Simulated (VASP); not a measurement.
Calculation: LDA (Ceperley-Alder, Perdew-Zunger), VASP's LDA PAW potentials (set 64) (plane waves; VASP).

The input files of a VASP run:

**KPOINTS**
```
Automatic mesh
0
Gamma
10 10 6
0 0 0
```

**INCAR**
```
! general
SYSTEM  = InN
PREC    = Accurate
ENCUT   = 520
LREAL   = .False.
LASPH   = .True.

! electronic loop
EDIFF   = 1E-7
NELM    = 100
ALGO    = Normal
LMAXMIX = 4

! smearing
ISMEAR  = 1
SIGMA   = 0.1

! ions
IBRION  = 2
NSW     = 30
ISIF    = 4
EDIFFG  = -0.01

! output
LWAVE   = .False.
LCHARG  = .False.
```

**POSCAR**
```
InN
1
    1.7723765499    -3.0698463042     0.0000000000
    1.7723765499     3.0698463042     0.0000000000
    0.0000000000     0.0000000000     5.7182844818
In N
2 2
Direct
  0.6666670000   0.3333330000   0.4999186881
  0.3333330000   0.6666670000   0.9999186881
  0.6666670000   0.3333330000   0.8790813119
  0.3333330000   0.6666670000   0.3790813119
```

POTCAR, in this order: In_d N (LDA.64 set). Program: vasp_std.

Unless said otherwise, spin-orbit coupling is left out, though it shifts the bands of the heavy elements here.

Task: Predict the energy per atom (σ→0), band gap (on the k-mesh).

Result: 
| Item | Result |
|---|---|
| energy per atom (σ→0) | -6178 meV/atom |
| band gap (on the k-mesh) | none (metal, semimetal or under 0.01 eV) |

**OSZICAR**
```
...
       N       E                     dE             d eps       ncg     rms          rms(c)
DAV:   1    -0.247138313681E+02   -0.28376E-04   -0.17510E-02  2464   0.974E-01    0.533E-02
DAV:   2    -0.247138635032E+02   -0.32135E-04   -0.69034E-04  3942   0.320E-01    0.264E-02
DAV:   3    -0.247138524329E+02    0.11070E-04   -0.12904E-05  3650   0.444E-02    0.147E-02
DAV:   4    -0.247138479704E+02    0.44625E-05   -0.52492E-06  3888   0.399E-02    0.359E-03
DAV:   5    -0.247138480614E+02   -0.90917E-07   -0.14548E-06  3148   0.120E-02    0.278E-03
DAV:   6    -0.247138480610E+02    0.33378E-09   -0.34083E-08  1298   0.251E-03
   4 F= -.24713848E+02 E0= -.24713933E+02  d E =-.450617E-04
```

The compound is InN in the wurtzite structure. This cell is one point of a volume scan, at 1.03 of the reference volume. Symmetry was kept, so distortions that lower it aren't found.
